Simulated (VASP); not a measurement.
VASP runs on Sb (space group R-3m) share one base input (PBE GGA, plane waves, VASP's PBE PAW potentials (set 64)) and change the settings named in each case.

### KPOINTS
```
kpoints
0
Gamma
 6 6 6
```

POSCAR:
```
Sb
4.5450160
  0.4752163689   0.2743662509   0.8359979371
 -0.4752163689   0.2743662509   0.8359979371
  0.0000000000  -0.5487327217   0.8359979371
Sb
2
Cartesian
  0.0000000000  -0.0000000590   0.6727944198
  0.0000000000  -0.0000001610   1.8351993914
```

### INCAR
```
# general
SYSTEM   =  Sb
PREC     =  Accurate
ENCUT    =  300
LREAL    =  .False.
LASPH    =  .True.

# electronic loop
EDIFF    =  1E-6
NELM     =  100   # most electronic steps
ALGO     =  Normal   # blocked Davidson
LMAXMIX  =  4   # l cut-off of mixed one-centre charges

# smearing
ISMEAR   =  -1
SIGMA    =  0.1   # width (eV)

# functional
GGA      =  PE

# ions
ISIF     =  2

# output
LWAVE    =  .False.
LCHARG   =  .False.
```

POTCAR, in this order: Sb (PBE.64 set). Program: vasp_std.

```tsv
change	E(σ→0) (eV/atom)	pressure (GPa)	largest force (eV/Å)	−TS (eV)
base run	-4.1382	2.44	0.252	-0.0087
GGA = PS	-4.5621	___	___	___
GGA_COMPAT = .FALSE., LNONCOLLINEAR = .TRUE., LSORBIT = .TRUE., MAGMOM = 0.0 0.0 0.0 0.0 0.0 0.0, program vasp_ncl	-4.2039	2.53	0.254	-0.0087
KPOINTS 3×3×3 Γ-centred mesh	-4.1878	2.99	0.036	-0.0008
```

**Question.** Complete the blanks.

**Answer.** 
- GGA = PS, pressure (GPa): -0.07
- GGA = PS, largest force (eV/Å): 0.201
- GGA = PS, −TS (eV): -0.0088

Energies of different potentials or functionals have different zeros. Unless said otherwise, spin-orbit coupling is left out, though it shifts the bands of the heavy elements here.

Left out are runs that ran out of time, are held back, or changed the cell or the kind of run, fixed moments of cells without a moment, rows past the twelfth, gaps on odd meshes, pressures of charged cells and columns that move by less than the noise.

The structure comes from a computed database's Sb entry; how it stands against other phases isn't given here. The cell was not relaxed at this level, forces remain on its atoms, its lattice was scaled by up to 2.5 %.
